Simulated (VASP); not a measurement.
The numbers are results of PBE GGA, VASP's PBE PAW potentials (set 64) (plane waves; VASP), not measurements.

VASP input:

File KPOINTS:
```
Automatic mesh
0
Gamma
1 1 1
0 0 0
```

File POSCAR:
```
Ga35CN36
1
    4.8683178927    -8.4321738171     0.0000000000
    4.8683178927     8.4321738171     0.0000000000
    0.0000000000     0.0000000000    10.5562839806
Ga N C
35 36 1
Direct
  0.2222220000   0.1111110000   0.2500000000
  0.1111110000   0.2222220000   0.0000000000
  0.2222220000   0.1111110000   0.7500000000
  0.1175180000   0.2245660000   0.5032000000
  0.2253840000   0.4496890000   0.2535480000
  0.1111110000   0.5555560000   0.0000000000
  0.2241110000   0.4523460000   0.7536580000
  0.1178080000   0.5571940000   0.5003930000
  0.2222220000   0.7777780000   0.2500000000
  0.1111110000   0.8888890000   0.0000000000
  0.2222220000   0.7777780000   0.7500000000
  0.1111110000   0.8888890000   0.5000000000
  0.5555560000   0.1111110000   0.2500000000
  0.4444440000   0.2222220000   0.0000000000
  0.5555560000   0.1111110000   0.7500000000
  0.4421790000   0.2200230000   0.4968720000
  0.5545870000   0.4384080000   0.2463480000
  0.4444440000   0.5555560000   0.0000000000
  0.5506660000   0.4390110000   0.7534650000
  0.5489310000   0.7764520000   0.2536410000
  0.4444440000   0.8888890000   0.0000000000
  0.5511310000   0.7777540000   0.7516880000
  0.4483590000   0.8872880000   0.4962310000
  0.8888890000   0.1111110000   0.2500000000
  0.7777780000   0.2222220000   0.0000000000
  0.8888890000   0.1111110000   0.7500000000
  0.7777780000   0.2222220000   0.5000000000
  0.8888890000   0.4444440000   0.2500000000
  0.7777780000   0.5555560000   0.0000000000
  0.8888890000   0.4444440000   0.7500000000
  0.7825300000   0.5571920000   0.5011580000
  0.8888890000   0.7777780000   0.2500000000
  0.7777780000   0.8888890000   0.0000000000
  0.8888890000   0.7777780000   0.7500000000
  0.7724160000   0.8847980000   0.5036150000
  0.2222220000   0.1111110000   0.4385000000
  0.1111110000   0.2222220000   0.1885000000
  0.2222220000   0.1111110000   0.9385000000
  0.1111110000   0.2222220000   0.6885000000
  0.2174900000   0.4446560000   0.4347650000
  0.1111110000   0.5555560000   0.1885000000
  0.2222220000   0.4444440000   0.9385000000
  0.1111110000   0.5555560000   0.6885000000
  0.2222220000   0.7777780000   0.4385000000
  0.1111110000   0.8888890000   0.1885000000
  0.2222220000   0.7777780000   0.9385000000
  0.1111110000   0.8888890000   0.6885000000
  0.5555560000   0.1111110000   0.4385000000
  0.4444440000   0.2222220000   0.1885000000
  0.5555560000   0.1111110000   0.9385000000
  0.4444440000   0.2222220000   0.6885000000
  0.5564100000   0.4405510000   0.4431410000
  0.4444440000   0.5555560000   0.1885000000
  0.5555560000   0.4444440000   0.9385000000
  0.4491910000   0.5598330000   0.6840960000
  0.5534980000   0.7775950000   0.4405040000
  0.4444440000   0.8888890000   0.1885000000
  0.5555560000   0.7777780000   0.9385000000
  0.4444440000   0.8888890000   0.6885000000
  0.8888890000   0.1111110000   0.4385000000
  0.7777780000   0.2222220000   0.1885000000
  0.8888890000   0.1111110000   0.9385000000
  0.7777780000   0.2222220000   0.6885000000
  0.8888890000   0.4444440000   0.4385000000
  0.7777780000   0.5555560000   0.1885000000
  0.8888890000   0.4444440000   0.9385000000
  0.7777780000   0.5555560000   0.6885000000
  0.8888890000   0.7777780000   0.4385000000
  0.7777780000   0.8888890000   0.1885000000
  0.8888890000   0.7777780000   0.9385000000
  0.7777780000   0.8888890000   0.6885000000
  0.4491410000   0.5550940000   0.4980370000
```

**INCAR**
```
SYSTEM = Ga35CN36
PREC = Normal; ENCUT = 400; LREAL = Auto
LASPH = .TRUE.; ISYM = 0; NELECT = 287.0
EDIFF = 1E-5; NELM = 100; NELMIN = 4
ALGO = Fast; LMAXMIX = 4
ISMEAR = 0; SIGMA = 0.05
GGA = PE
ISPIN = 2; MAGMOM = 72*0.0139; NUPDOWN = 1
IBRION = 2; NSW = 60; ISIF = 2
EDIFFG = -0.03
LWAVE = .FALSE.; LCHARG = .FALSE.; LORBIT = 10
```

POTCAR, in this order: Ga N C (PBE.64 set). Program: vasp_gam.

The resulting files:

File OSZICAR:
```
...
RMM:   3    -0.440775215277E+03   -0.58396E-03   -0.10272E-02   745   0.202E-01    0.114E-01
RMM:   4    -0.440775147153E+03    0.68123E-04   -0.22078E-03   733   0.906E-02    0.545E-02
RMM:   5    -0.440775160580E+03   -0.13427E-04   -0.42373E-04   768   0.425E-02    0.188E-02
RMM:   6    -0.440775169753E+03   -0.91721E-05   -0.11650E-04   682   0.195E-02    0.992E-03
RMM:   7    -0.440775170981E+03   -0.12286E-05   -0.13642E-05   447   0.778E-03
   5 F= -.44077517E+03 E0= -.44076073E+03  d E =-.134572E+01  mag=     1.0000
       N       E                     dE             d eps       ncg     rms          rms(c)
DAV:   1    -0.441128273635E+03   -0.35310E+00   -0.45678E+01   744   0.173E+01    0.166E+00
RMM:   2    -0.441206560425E+03   -0.78287E-01   -0.11698E+00   728   0.246E+00    0.845E-01
RMM:   3    -0.441212448287E+03   -0.58879E-02   -0.19244E-01   813   0.904E-01    0.587E-01
RMM:   4    -0.441206797416E+03    0.56509E-02   -0.40285E-02   726   0.430E-01    0.200E-01
RMM:   5    -0.441206362812E+03    0.43460E-03   -0.83824E-03   786   0.190E-01    0.121E-01
RMM:   6    -0.441206345206E+03    0.17607E-04   -0.44218E-03   800   0.106E-01    0.751E-02
RMM:   7    -0.441206301641E+03    0.43565E-04   -0.56093E-04   736   0.517E-02    0.344E-02
RMM:   8    -0.441206327724E+03   -0.26083E-04   -0.32119E-04   773   0.314E-02    0.232E-02
RMM:   9    -0.441206324341E+03    0.33830E-05   -0.49079E-05   594   0.145E-02
   6 F= -.44120632E+03 E0= -.44119109E+03  d E =-.431153E+00  mag=     1.0000
       N       E                     dE             d eps       ncg     rms          rms(c)
DAV:   1    -0.441208227393E+03   -0.18997E-02   -0.25524E-01   872   0.130E+00    0.120E-01
RMM:   2    -0.441208661674E+03   -0.43428E-03   -0.67607E-03   727   0.188E-01    0.656E-02
RMM:   3    -0.441208687419E+03   -0.25745E-04   -0.11173E-03   810   0.687E-02    0.447E-02
RMM:   4    -0.441208652731E+03    0.34688E-04   -0.27153E-04   724   0.348E-02    0.156E-02
RMM:   5    -0.441208648766E+03    0.39655E-05   -0.50871E-05   576   0.150E-02
   7 F= -.44120865E+03 E0= -.44119339E+03  d E =-.433478E+00  mag=     1.0000
       N       E                     dE             d eps       ncg     rms          rms(c)
DAV:   1    -0.441253687850E+03   -0.45035E-01   -0.20285E+01   760   0.115E+01    0.862E-01
RMM:   2    -0.441285176297E+03   -0.31488E-01   -0.37772E-01   724   0.134E+00    0.360E-01
RMM:   3    -0.441288141910E+03   -0.29656E-02   -0.56844E-02   780   0.504E-01    0.267E-01
RMM:   4    -0.441286882475E+03    0.12594E-02   -0.92292E-03   728   0.218E-01    0.935E-02
RMM:   5    -0.441287002558E+03   -0.12008E-03   -0.24900E-03   810   0.104E-01    0.423E-02
RMM:   6    -0.441287030656E+03   -0.28098E-04   -0.44393E-04   785   0.446E-02    0.235E-02
RMM:   7    -0.441287037456E+03   -0.68004E-05   -0.90189E-05   669   0.204E-02
   8 F= -.44128704E+03 E0= -.44127229E+03  d E =-.783887E-01  mag=     1.0000
       N       E                     dE             d eps       ncg     rms          rms(c)
DAV:   1    -0.441288358114E+03   -0.13275E-02   -0.12967E+00   824   0.291E+00    0.216E-01
RMM:   2    -0.441290375285E+03   -0.20172E-02   -0.24126E-02   724   0.338E-01    0.909E-02
RMM:   3    -0.441290574595E+03   -0.19931E-03   -0.36989E-03   783   0.128E-01    0.666E-02
RMM:   4    -0.441290497361E+03    0.77234E-04   -0.59428E-04   730   0.553E-02    0.227E-02
RMM:   5    -0.441290505939E+03   -0.85782E-05   -0.15686E-04   785   0.263E-02    0.103E-02
RMM:   6    -0.441290507431E+03   -0.14919E-05   -0.24762E-05   469   0.113E-02
   9 F= -.44129051E+03 E0= -.44127588E+03  d E =-.818587E-01  mag=     1.0000
       N       E                     dE             d eps       ncg     rms          rms(c)
DAV:   1    -0.441303036024E+03   -0.12530E-01   -0.61544E+00   740   0.632E+00    0.483E-01
RMM:   2    -0.441313648678E+03   -0.10613E-01   -0.12774E-01   724   0.796E-01    0.225E-01
RMM:   3    -0.441314974276E+03   -0.13256E-02   -0.21844E-02   810   0.307E-01    0.159E-01
RMM:   4    -0.441314594163E+03    0.38011E-03   -0.34835E-03   732   0.132E-01    0.564E-02
RMM:   5    -0.441314614896E+03   -0.20734E-04   -0.83380E-04   811   0.612E-02    0.314E-02
RMM:   6    -0.441314617119E+03   -0.22226E-05   -0.31769E-04   766   0.330E-02    0.202E-02
RMM:   7    -0.441314615731E+03    0.13876E-05   -0.44925E-05   562   0.158E-02
  10 F= -.44131462E+03 E0= -.44130009E+03  d E =-.241083E-01  mag=     1.0000
       N       E                     dE             d eps       ncg     rms          rms(c)
DAV:   1    -0.441314780907E+03   -0.16379E-03   -0.12947E-01   872   0.916E-01    0.701E-02
RMM:   2    -0.441315004456E+03   -0.22355E-03   -0.27049E-03   724   0.115E-01    0.323E-02
RMM:   3    -0.441315037768E+03   -0.33313E-04   -0.49257E-04   816   0.455E-02    0.232E-02
RMM:   4    -0.441315030635E+03    0.71336E-05   -0.72731E-05   688   0.191E-02
  11 F= -.44131503E+03 E0= -.44130052E+03  d E =-.245232E-01  mag=     1.0000
       N       E                     dE             d eps       ncg     rms          rms(c)
DAV:   1    -0.441318485652E+03   -0.34479E-02   -0.18396E+00   740   0.349E+00    0.253E-01
RMM:   2    -0.441321305549E+03   -0.28199E-02   -0.34351E-02   724   0.413E-01    0.112E-01
RMM:   3    -0.441321652120E+03   -0.34657E-03   -0.57546E-03   791   0.160E-01    0.791E-02
RMM:   4    -0.441321564104E+03    0.88017E-04   -0.90672E-04   731   0.681E-02    0.271E-02
RMM:   5    -0.441321578188E+03   -0.14084E-04   -0.25292E-04   825   0.328E-02    0.129E-02
RMM:   6    -0.441321580313E+03   -0.21252E-05   -0.47852E-05   576   0.146E-02
  12 F= -.44132158E+03 E0= -.44130703E+03  d E =-.654968E-02  mag=     1.0000
       N       E                     dE             d eps       ncg     rms          rms(c)
DAV:   1    -0.441321627265E+03   -0.49077E-04   -0.27882E-02   864   0.430E-01    0.317E-02
RMM:   2    -0.441321671990E+03   -0.44725E-04   -0.52848E-04   724   0.514E-02    0.145E-02
RMM:   3    -0.441321678124E+03   -0.61343E-05   -0.92934E-05   655   0.204E-02    0.101E-02
RMM:   4    -0.441321677110E+03    0.10146E-05   -0.14099E-05   442   0.866E-03
  13 F= -.44132168E+03 E0= -.44130712E+03  d E =-.664648E-02  mag=     1.0000
       N       E                     dE             d eps       ncg     rms          rms(c)
DAV:   1    -0.441323521857E+03   -0.18437E-02   -0.49456E-01   740   0.181E+00    0.131E-01
RMM:   2    -0.441324222937E+03   -0.70108E-03   -0.88192E-03   724   0.214E-01    0.624E-02
RMM:   3    -0.441324313189E+03   -0.90252E-04   -0.15464E-03   800   0.817E-02    0.442E-02
RMM:   4    -0.441324281647E+03    0.31542E-04   -0.24049E-04   728   0.351E-02    0.152E-02
RMM:   5    -0.441324284001E+03   -0.23542E-05   -0.57111E-05   626   0.164E-02
  14 F= -.44132428E+03 E0= -.44130970E+03  d E =-.260689E-02  mag=     1.0000
       N       E                     dE             d eps       ncg     rms          rms(c)
DAV:   1    -0.441324352052E+03   -0.70405E-04   -0.29993E-02   840   0.447E-01    0.338E-02
RMM:   2    -0.441324400790E+03   -0.48738E-04   -0.58251E-04   725   0.555E-02    0.169E-02
RMM:   3    -0.441324407253E+03   -0.64627E-05   -0.10242E-04   668   0.213E-02    0.121E-02
RMM:   4    -0.441324405653E+03    0.15997E-05   -0.17168E-05   436   0.942E-03
  15 F= -.44132441E+03 E0= -.44130981E+03  d E =-.272854E-02  mag=     1.0000
       N       E                     dE             d eps       ncg     rms          rms(c)
DAV:   1    -0.441324950289E+03   -0.54304E-03   -0.37022E-01   724   0.156E+00    0.111E-01
RMM:   2    -0.441325501757E+03   -0.55147E-03   -0.66717E-03   725   0.182E-01    0.502E-02
RMM:   3    -0.441325573601E+03   -0.71844E-04   -0.11381E-03   802   0.692E-02    0.366E-02
RMM:   4    -0.441325549223E+03    0.24378E-04   -0.16328E-04   726   0.292E-02    0.127E-02
RMM:   5    -0.441325550161E+03   -0.93719E-06   -0.37519E-05   524   0.137E-02
  16 F= -.44132555E+03 E0= -.44131100E+03  d E =-.114451E-02  mag=     1.0000
```

**OUTCAR**
```
------------------------ aborting loop because EDIFF is reached ----------------------------------------
  FORCE on cell =-STRESS in cart. coord.  units (eV):
  Direction    XX          YY          ZZ          XY          YZ          ZX
  --------------------------------------------------------------------------------------
  Total      -45.5871839    -45.1743622    -53.4237873     -0.0247800      0.0058850     -0.0207759
  in kB      -84.2740387    -83.5108823    -98.7610538     -0.0458092      0.0108793     -0.0384071
  external PRESSURE =     -88.8486583 kB  Pullay stress =       0.0000000 kB
  volume of cell :      866.68
      direct lattice vectors                 reciprocal lattice vectors
     4.868317893 -8.432173817  0.000000000     0.102704879 -0.059296690  0.000000000
     4.868317893  8.432173817  0.000000000     0.102704879  0.059296690  0.000000000
     0.000000000  0.000000000 10.556283981     0.000000000  0.000000000  0.094730305
  FREE ENERGIE OF THE ION-ELECTRON SYSTEM (eV)
  ---------------------------------------------------
  free  energy   TOTEN  =      -441.3255501606 eV

  energy  without entropy=     -441.2964435839  energy(sigma->0) =     -441.31099687

 total charge

# of ion       s       p       d       tot
------------------------------------------
    1        0.982   1.331   0.352   2.665
    2        0.978   1.297   0.337   2.611
    3        0.982   1.332   0.351   2.665
    4        0.975   1.250   0.319   2.545
    5        0.980   1.283   0.328   2.591
    6        0.978   1.298   0.337   2.613
    7        0.979   1.280   0.330   2.589
    8        0.975   1.251   0.319   2.545
    9        0.983   1.332   0.352   2.667
   10        0.982   1.335   0.352   2.668
   11        0.982   1.332   0.352   2.666
   12        0.981   1.337   0.351   2.668
   13        0.980   1.320   0.347   2.647
   14        0.978   1.297   0.337   2.612
   15        0.980   1.324   0.348   2.653
   16        0.975   1.251   0.319   2.545
   17        0.980   1.285   0.328   2.593
   18        0.989   1.357   0.362   2.707
   19        0.979   1.280   0.330   2.589
   20        0.980   1.284   0.328   2.592
   21        0.978   1.299   0.337   2.614
   22        0.979   1.280   0.330   2.589
   23        0.975   1.251   0.319   2.546
   24        0.980   1.320   0.347   2.647
   25        0.982   1.329   0.350   2.661
   26        0.981   1.325   0.348   2.653
   27        0.982   1.321   0.347   2.649
   28        0.980   1.320   0.347   2.646
   29        0.978   1.298   0.337   2.612
   30        0.980   1.324   0.348   2.653
   31        0.975   1.250   0.319   2.544
   32        0.982   1.331   0.352   2.665
   33        0.978   1.298   0.337   2.613
   34        0.982   1.331   0.351   2.664
   35        0.975   1.250   0.319   2.544
   36        1.232   2.449   0.000   3.681
   37        1.232   2.425   0.000   3.656
   38        1.231   2.437   0.000   3.668
   39        1.231   2.445   0.000   3.677
   40        1.226   2.391   0.000   3.617
   41        1.232   2.424   0.000   3.656
   42        1.231   2.425   0.000   3.656
   43        1.231   2.445   0.000   3.677
   44        1.232   2.449   0.000   3.681
   45        1.230   2.442   0.000   3.672
   46        1.231   2.437   0.000   3.668
   47        1.230   2.442   0.000   3.671
   48        1.233   2.409   0.000   3.641
   49        1.232   2.425   0.000   3.656
   50        1.231   2.433   0.000   3.664
   51        1.231   2.445   0.000   3.677
   52        1.226   2.391   0.000   3.617
   53        1.230   2.464   0.000   3.693
   54        1.231   2.425   0.000   3.656
   55        1.225   2.416   0.000   3.641
   56        1.226   2.391   0.000   3.617
   57        1.232   2.425   0.000   3.656
   58        1.231   2.425   0.000   3.656
   59        1.231   2.446   0.000   3.677
   60        1.233   2.409   0.000   3.642
   61        1.231   2.441   0.000   3.672
   62        1.231   2.433   0.000   3.664
   63        1.230   2.443   0.000   3.673
   64        1.233   2.408   0.000   3.641
   65        1.232   2.425   0.000   3.656
   66        1.231   2.433   0.000   3.664
   67        1.231   2.445   0.000   3.677
   68        1.232   2.449   0.000   3.681
   69        1.232   2.425   0.000   3.656
   70        1.231   2.437   0.000   3.668
   71        1.231   2.445   0.000   3.677
   72        0.781   1.395   0.000   2.176
--------------------------------------------------
tot         79.368 134.476  11.867 225.711

 magnetization (x)

# of ion       s       p       d       tot
------------------------------------------
    1       -0.001   0.001   0.004   0.004
    2       -0.002  -0.000   0.005   0.003
    3       -0.001  -0.001   0.004   0.002
    4       -0.001  -0.001   0.002   0.000
    5       -0.001  -0.000   0.003   0.002
    6       -0.002  -0.000   0.005   0.003
    7       -0.001  -0.001   0.003   0.001
    8       -0.001  -0.001   0.002   0.000
    9       -0.001   0.001   0.004   0.004
...
```
(Selected blocks of OUTCAR.)

CONTCAR:
```
Ga35CN36
   1.00000000000000
     4.8683178927000004   -8.4321738171000007    0.0000000000000000
     4.8683178927000004    8.4321738171000007    0.0000000000000000
     0.0000000000000000    0.0000000000000000   10.5562839805999999
  Ga              N               C
    35    36     1
Direct
     0.2222977664216023    0.1113204862766455    0.2496114959616429
     0.1126741678721069    0.2251435692128340    0.0003531666644814
     0.2220301840244829    0.1108097276332789    0.7520255035023963
     0.1181498005305379    0.2247787202475055    0.5017078799685006
     0.2306019085729698    0.4486249689280047    0.2553628731359281
     0.1128186922719418    0.5544197693370864    0.0003302981822032
     0.2243501946420650    0.4455656560094611    0.7404460769207638
     0.1183470492861497    0.5599661525751988    0.5017094650033419
     0.2223656528988718    0.7776926422073526    0.2496100150918295
     0.1111439140384969    0.8889140472126682    0.0010103449478593
     0.2221422814762040    0.7782696927094921    0.7519440744675853
     0.1113167586489622    0.8888680216906840    0.5012175982087093
     0.5558383666991968    0.1110838471659635    0.2508884047014561
     0.4456492360981069    0.2248518419373501    0.0004247055225041
     0.5559369171160943    0.1112113516632443    0.7509830518438491
     0.4402427689614233    0.2247795134053091    0.5017779455255877
     0.5512290531554028    0.4484775288220766    0.2555846141953251
     0.4445977025793035    0.5554660945286373    0.9964406016787459
     0.5549017393434045    0.4452592173289325    0.7404354333264042
     0.5511384323927521    0.7689766701623187    0.2555240032554785
     0.4456214733035062    0.8872181086574431    0.0004337171071919
     0.5548844249801562    0.7761927183600226    0.7405207664083663
     0.4403652531703352    0.8819309440535719    0.5017949068513002
     0.8886196213706099    0.1110843568833431    0.2508670730792716
     0.7778333389900423    0.2222329991819989    0.0009430533981132
     0.8889424933901832    0.1113869941306413    0.7509920293126535
     0.7779200631382336    0.2220954761010474    0.5015043772512014
     0.8886865453259616    0.4439750921483783    0.2508024629643166
     0.7749118533980406    0.5541355695300311    0.0004074011699938
     0.8890992342581645    0.4443293215529305    0.7509397992547586
     0.7753724185671008    0.5597531818741904    0.5017634805525163
     0.8885139695001795    0.7774425940437441    0.2496243159286538
     0.7749184895311519    0.8873344897492992    0.0004362785754177
     0.8893728858992145    0.7780621357179807    0.7521910865738072
     0.7755015119759819    0.8819710431591972    0.5017285753623461
     0.2217268109178633    0.1099147778838786    0.4375293370204839
     0.1129166732708945    0.2261248715090140    0.1912952645413767
     0.2225475985485928    0.1118295944118727    0.9401708961222347
     0.1111965772634157    0.2216620904372598    0.6882232025126312
     0.2662087772338722    0.4662660016472417    0.4512352382935803
     0.1129844249897181    0.5535469470158771    0.1912368673747810
     0.2245544666677796    0.4457211912174492    0.9305660292395922
     0.1113109200582199    0.5565870906115102    0.6881618234335249
     0.2218896218213585    0.7783875245985622    0.4375035967825296
     0.1110359769743935    0.8888153748651255    0.1886312651558513
     0.2226142481477359    0.7775511668519793    0.9400941731204452
     0.1111300457893630    0.8890330418630825    0.6895967383745314
     0.5545185421575343    0.1104090311134998    0.4396650777915406
     0.4464954688848508    0.2260380706015662    0.1914116000187654
     0.5547970393122391    0.1106124453206523    0.9397166352889395
     0.4437785547005663    0.2212942961988833    0.6881758562361073
     0.5339605513517540    0.4661491646924622    0.4512607135563867
     0.4443792356542183    0.5552909117860695    0.1826743682822972
     0.5545014785930030    0.4453291601671721    0.9305852644076726
     0.4447521033057443    0.5556078033221216    0.6493644490276198
     0.5339256384247488    0.7340443180958531    0.4512337716055640
     0.4464572126241408    0.8867856278137102    0.1912901417292784
     0.5544624198386451    0.7755929681504612    0.9306953840813883
     0.4438059838120392    0.8890316411154032    0.6882191735494991
     0.8895912425374470    0.1104733013963258    0.4396110190958668
     0.7777157086878577    0.2220149091971583    0.1888522113938144
     0.8893043416921725    0.1107413961193322    0.9397103698356974
     0.7779733081200745    0.2223149261700880    0.6895861227371876
     0.8897527838906736    0.4454968478843069    0.4395950955902860
     0.7736251905583128    0.5532444120222213    0.1913549691441979
     0.8893786554632639    0.4452258878275701    0.9397186805804773
     0.7788508560766669    0.5563410163886343    0.6882661507694513
     0.8901876727529620    0.7782084230462706    0.4375467565673799
     0.7736015240297354    0.8867253817163313    0.1913300406278998
     0.8881689860204038    0.7773816874095268    0.9403379899262362
     0.7787739772349637    0.8890946887216353    0.6882542903609457
     0.4445832187638177    0.5554934666120387    0.5013225599293606
```

At this cut-off the stress carries a Pulay error, which pulls relaxed volumes low. The cell is charged, with a uniform compensating background, and neither the energy nor the pressure is corrected for this. The supercell is sampled at Γ alone, which is coarse: total energies, pressure and levels can be off, energies of defects by several tenths of an eV.

The cell is a supercell with a defect, built from GaN (wurtzite): C_Ga, charge +2. Carbon on a gallium site is a single donor, so the second electron is taken from the valence band: the unpaired hole is spread over the nitrogen atoms, with almost no moment on carbon. This is not a localised +2 state of the defect.
